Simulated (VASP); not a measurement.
Data:

```
CuZn
1.0
    3.00900     0.00000     0.00000
    0.00000     3.00900     0.00000
    0.00000     0.00000     3.00900
Zn Cu
1 1
Cartesian
  1.62450   1.55450   1.50450
  0.00000   0.00000   0.00000
```

Method: PBE GGA, VASP's PBE PAW potentials (set 64) (plane waves; VASP). Run with 400 eV cut-off, 9×9×9 Γ-centred mesh, first-order Methfessel-Paxton smearing of 0.10 eV, potentials Zn Cu.

### Question
The ions are relaxed. Predict the relaxed structure.

### Answer

```
CuZn
1.0
    3.00900     0.00000     0.00000
    0.00000     3.00900     0.00000
    0.00000     0.00000     3.00900
Zn Cu
1 1
Direct
  0.52000   0.50812   0.50000
  0.01988   0.00850   0.00000
```
Space group Pm-3m (221), at a tolerance of 0.03 Å.

### Question
How much energy does the relaxation gain?

### Answer
The energy (σ→0) changes by -15.7 meV/atom, in 5 ionic steps.

The compound is CuZn in the CsCl type structure. In the starting cell atoms are displaced from their ideal sites. This run relaxes the ions in a fixed cell. Symmetry was kept, so distortions that lower it aren't found. The electron count is odd and the run is not spin-polarised, which forces a metal.
